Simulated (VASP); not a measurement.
Consider the following.

```
TlSe
1.0
    3.65531     0.00000     0.00000
    0.00000     3.65531     0.00000
    0.00000     0.00000     3.65531
Tl Se
1 1
Direct
  0.50000   0.50000   0.50000
  0.00000   0.00000   0.00000
```

The numbers are results of PBEsol GGA with spin-orbit coupling, VASP's PBE PAW potentials (set 64) (plane waves; VASP), not measurements. Settings: 400 eV cut-off, 9×9×9 Γ-centred mesh, Gaussian smearing of 0.050 eV, potentials Tl_d Se.

Q: The job: TlSe (space group Pm-3m), 2 atoms, PBEsol+SOC, static run plus bands along six high-symmetry lines (8 k-points each), 400 eV, 9×9×9 Γ-centred mesh. Roughly how much core time does it take on a busy server core?

A: About 50 core-seconds (one run on a shared machine, a rough figure). It had 35 irreducible k-points on the mesh, 26 bands, up to 1810 plane-wave coefficients per band (both spinor components together) and 12 electronic steps.

The structure comes from a computed database's TlSe entry (Pm-3m); how it stands against other phases isn't given here. It was relaxed first, which changed the volume by -8 %.
